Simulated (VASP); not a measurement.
Here is a VASP 6.6.1 calculation.

INCAR

```
PREC = Accurate
ENCUT = 520
EDIFF = 1E-6
ISMEAR = 0
SIGMA = 0.05
LREAL = F
LASPH = T
NELM = 100
ALGO = Normal
ISIF = 2
LWAVE = F
LCHARG = T
LDIPOL = T
IDIPOL = 3
DIPOL = 0.5 0.5 0.305
GGA = PE
IVDW = 12
LELF = T
LVHAR = T
LVACPOTAV = T
NBANDS = 17
```

KPOINTS

```
regular mesh
0
Gamma
  9 9 1
```

POSCAR

```
MgCO2
1.0
    3.2945171172      0.0000000000      0.0000000000
   -1.6472585586      2.8531355167      0.0000000000
    0.0000000000      0.0000000000     19.1500000000
Mg O C
1 2 1
Direct
    0.3333333333      0.6666666667      0.2088772846
    0.6666666667      0.3333333333      0.2088772846
    0.3333333333      0.8333333333      0.3707571802
    0.3333333333      0.8333333333      0.4308093995
```

Potentials or basis: VASP PAW PBE potentials, release 64 (Mg, O, C).

Command:

```sh
$ cat potpaw_PBE.64/Mg/POTCAR potpaw_PBE.64/O/POTCAR potpaw_PBE.64/C/POTCAR > POTCAR
$ mpirun -np 1 vasp_std > vasp.out
```

Estimate the ionisation potential of the upper face.

5.87 eV.

Estimate the band gap on the k mesh.

1.72 eV, indirect (least direct gap 1.80 eV).

Forces in eV/Å, atoms in the order of the input:
```
Mg  -0.006  0.008  0.026
O    0.000  0.018 -0.001
O    0.008 -0.038  0.686
C   -0.003  0.012 -0.711
```

Caveat: the standard files for N, O and F lose accuracy on very short bonds.

The PBE+D3(BJ) single point behind this (4 atoms in its input) took 2.1 min on one MPI rank of AMD EPYC 9R45 (Zen 5). The host was shared with other jobs.
